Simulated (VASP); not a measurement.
Method: LDA (Ceperley-Alder, Perdew-Zunger), VASP's LDA PAW potentials (set 64) (plane waves; VASP).

Input for VASP

### INCAR
```
SYSTEM = As
PREC = Accurate; ENCUT = 500; LREAL = .FALSE.
LASPH = .TRUE.
EDIFF = 1E-6; NELM = 100; ALGO = Normal
LMAXMIX = 4
ISMEAR = 1; SIGMA = 0.1
IBRION = 2; NSW = 40; ISIF = 3
EDIFFG = -0.02; PSTRESS = 200
LWAVE = .FALSE.; LCHARG = .FALSE.
```

### POSCAR
```
As
1.0
  3.1559519239  -1.7977565696  -0.1121662996
  3.1559519239   1.7977565696  -0.1121662996
  2.2376232973   0.0000000000   2.8631417492
As
2
Cart
  2.0552468086   0.0000000000   0.6343513502
  6.4942803365  -0.0000000000   2.0044577998
```

**KPOINTS**
```
Automatic mesh
0
Gamma
12 12 12
0 0 0
```

POTCAR, in this order: As (LDA.64 set). Program: vasp_std.

Output of the run:

### OUTCAR
```
 ion  position               nearest neighbor table
   1  0.240  0.240  0.240-   2 2.46   2 2.46   2 2.46   2 2.66   2 2.66   2 2.66
   2  0.760  0.760  0.760-   1 2.46   1 2.46   1 2.46   1 2.66   1 2.66   1 2.66
  LATTYP: Found a trigonal (rhomboedric) cell.
 ALAT       =     3.6338055133
 COS(alpha) =     0.5104822453
 Subroutine PRICEL returns:
 Original cell was already a primitive cell.
 Subroutine GETGRP returns: Found 12 space group operations
The static configuration has the point symmetry D_3d.
The dynamic configuration has the point symmetry D_3d.
 Subroutine INISYM returns: Found 12 space group operations
 Subroutine IBZKPT returns following result:
 Found    189 irreducible k-points:

 Following reciprocal coordinates:
            Coordinates               Weight
  0.000000  0.000000  0.000000      1.000000
  0.083333 -0.000000 -0.000000      6.000000
  0.166667  0.000000 -0.000000      6.000000
  0.250000  0.000000 -0.000000      6.000000
  0.333333  0.000000 -0.000000      6.000000
  0.416667 -0.000000 -0.000000      6.000000
  0.500000  0.000000 -0.000000      3.000000
  0.083333  0.083333 -0.000000      6.000000
  0.166667  0.083333 -0.000000     12.000000
  0.250000  0.083333 -0.000000     12.000000
  0.333333  0.083333 -0.000000     12.000000
  0.416667  0.083333  0.000000     12.000000
  0.500000  0.083333 -0.000000     12.000000
 -0.416667  0.083333  0.000000     12.000000
 -0.333333  0.083333  0.000000     12.000000
 -0.250000  0.083333  0.000000     12.000000
 -0.166667  0.083333  0.000000     12.000000
 -0.083333  0.083333  0.000000      6.000000
  0.166667  0.166667 -0.000000      6.000000
  0.250000  0.166667 -0.000000     12.000000
  0.333333  0.166667 -0.000000     12.000000
  0.416667  0.166667 -0.000000     12.000000
  0.500000  0.166667 -0.000000     12.000000
 -0.416667  0.166667  0.000000     12.000000
 -0.333333  0.166667  0.000000     12.000000
 -0.250000  0.166667  0.000000     12.000000
 -0.166667  0.166667  0.000000      6.000000
  0.250000  0.250000 -0.000000      6.000000
  0.333333  0.250000 -0.000000     12.000000
  0.416667  0.250000 -0.000000     12.000000
  0.500000  0.250000 -0.000000     12.000000
 -0.416667  0.250000  0.000000     12.000000
 -0.333333  0.250000  0.000000     12.000000
 -0.250000  0.250000  0.000000      6.000000
  0.333333  0.333333 -0.000000      6.000000
  0.416667  0.333333 -0.000000     12.000000
  0.500000  0.333333 -0.000000     12.000000
 -0.416667  0.333333  0.000000     12.000000
 -0.333333  0.333333  0.000000      6.000000
  0.416667  0.416667 -0.000000      6.000000
   k-points           NKPTS =    189   k-points in BZ     NKDIM =    189   number of bands    NBANDS=      9
   number of dos      NEDOS =    301   number of ions     NIONS =      2
   total plane-waves  NPLWV =  21952
   dimension x,y,z NGX =    28 NGY =   28 NGZ =   28
   dimension x,y,z NGXF=    56 NGYF=   56 NGZF=   56
   ions per type =               2
   PREC   = accura    normal or accurate (medium, high low for compatibility)
   ISTART =      0    job   : 0-new  1-cont  2-samecut
   ICHARG =      2    charge: 1-file 2-atom 10-const
   ISPIN  =      1    spin polarized calculation?
   LNONCOLLINEAR =      F non collinear calculations
   LSORBIT =      F    spin-orbit coupling
   INIWAV =      1    electr: 0-lowe 1-rand  2-diag
   ENCUT  =  500.0 eV  36.75 Ry    6.06 a.u.   6.63  6.63  6.63*2*pi/ulx,y,z
   NELM   =    100;   NELMIN=  2; NELMDL= -5     # of ELM steps
   EDIFF  = 0.1E-05   stopping-criterion for ELM
   LREAL  =      F    real-space projection
   NLSPLINE    = F    spline interpolate recip. space projectors
...
```

### OSZICAR
```
       N       E                     dE             d eps       ncg     rms          rms(c)
DAV:   1     0.283460001407E+02    0.28346E+02   -0.44779E+03  3410   0.924E+02
DAV:   2    -0.936434491751E+01   -0.37710E+02   -0.36728E+02  5154   0.126E+02
DAV:   3    -0.104528158071E+02   -0.10885E+01   -0.10812E+01  4074   0.255E+01
DAV:   4    -0.104577571210E+02   -0.49413E-02   -0.49364E-02  4544   0.166E+00
DAV:   5    -0.104577694430E+02   -0.12322E-04   -0.12321E-04  4001   0.575E-02    0.468E+00
DAV:   6    -0.104211808561E+02    0.36589E-01   -0.89038E-03  3828   0.664E-01    0.279E+00
DAV:   7    -0.104024933585E+02    0.18687E-01   -0.16648E-02  3753   0.930E-01    0.763E-02
DAV:   8    -0.104024307277E+02    0.62631E-04   -0.26644E-04  3760   0.126E-01    0.153E-02
DAV:   9    -0.104024321043E+02   -0.13766E-05   -0.63948E-06  4753   0.196E-02    0.991E-03
DAV:  10    -0.104024319800E+02    0.12425E-06   -0.10523E-06  2116   0.685E-03
   1 F= -.62341972E+01 E0= -.62341518E+01  d E =-.623420E+01
```

OUTCAR:
```
------------------------ aborting loop because EDIFF is reached ----------------------------------------
  FORCE on cell =-STRESS in cart. coord.  units (eV):
  Direction    XX          YY          ZZ          XY          YZ          ZX
  --------------------------------------------------------------------------------------
  Total        4.1480754      4.1808843      4.1777581      0.0000000     -0.0000000     -0.0101272
  in kB      199.0327163    200.6069528    200.4569485      0.0000000     -0.0000000     -0.4859229
  external PRESSURE =       0.0322059 kB  Pullay stress =     200.0000000 kB
  volume of cell :       33.39
      direct lattice vectors                 reciprocal lattice vectors
     3.155951924 -1.797756570 -0.112166300     0.154149095 -0.278124418 -0.120471718
     3.155951924  1.797756570 -0.112166300     0.154149095  0.278124418 -0.120471718
     2.237623297  0.000000000  2.863141749     0.012077875  0.000000000  0.339827487
 POSITION                                       TOTAL-FORCE (eV/Angst)
 -----------------------------------------------------------------------------------
      2.05525      0.00000      0.63435         0.017357      0.000000      0.005357
      6.49428      0.00000      2.00446        -0.017357      0.000000     -0.005357
 -----------------------------------------------------------------------------------
    total drift:                                0.000000     -0.000000      0.000000
  FREE ENERGIE OF THE ION-ELECTRON SYSTEM (eV)
  ---------------------------------------------------
  free  energy   TOTEN  =       -10.4024319800 eV

  energy  without entropy=      -10.4022956217  energy(sigma->0) =      -10.40238653
  enthalpy is  TOTEN    =        -6.2341972492 eV   P V=        4.1682347308

 reached required accuracy - stopping structural energy minimisation
```
(Selected blocks of OUTCAR.)

**OUTCAR**
```
 val. band max:        8.2478359785   @ k =   0.4167   0.0833   0.0833

 cond. band min:       8.3010462858   @ k =  -0.4167   0.0833   0.0000


 Fermi energy:         8.2883632514

 k-point     1 :       0.0000    0.0000    0.0000
  band No.  band energies     occupation
      1      -8.6212      2.00000
      2       4.4798      2.00000
      3       5.8773      2.00000
      4       5.9357      2.00000
      5       5.9357      2.00000
      6      12.0423      0.00000
      7      12.5803      0.00000
      8      12.5803      0.00000
      9      14.1165      0.00000

 k-point     2 :       0.0833   -0.0000   -0.0000
  band No.  band energies     occupation
      1      -8.5083      2.00000
      2       3.4296      2.00000
      3       5.8788      2.00000
      4       5.9219      2.00000
      5       6.6715      2.00000
      6      11.8201      0.00000
      7      12.1324      0.00000
      8      12.3130      0.00000
      9      13.8679      0.00000

 k-point     3 :       0.1667    0.0000   -0.0000
  band No.  band energies     occupation
      1      -8.1702      2.00000
      2       1.7589      2.00000
      3       5.8825      2.00000
      4       5.9015      2.00000
      5       7.4412      2.00000
      6      11.0036      0.00000
      7      11.0801      0.00000
      8      11.6324      0.00000
      9      13.9448      0.00000

 k-point     4 :       0.2500    0.0000   -0.0000
  band No.  band energies     occupation
      1      -7.6092      2.00000
      2       0.0210      2.00000
      3       5.9189      2.00000
      4       5.9413      2.00000
      5       7.8401      2.00000
      6       9.9294     -0.00000
      7       9.9661     -0.00000
      8      10.7990      0.00000
      9      14.8044      0.00000

 k-point     5 :       0.3333    0.0000   -0.0000
  band No.  band energies     occupation
      1      -6.8301      2.00000
      2      -1.6564      2.00000
      3       6.0073      2.00000
...
```

The compound is As in the a7 structure. It was relaxed first under an external pressure of 20 GPa.
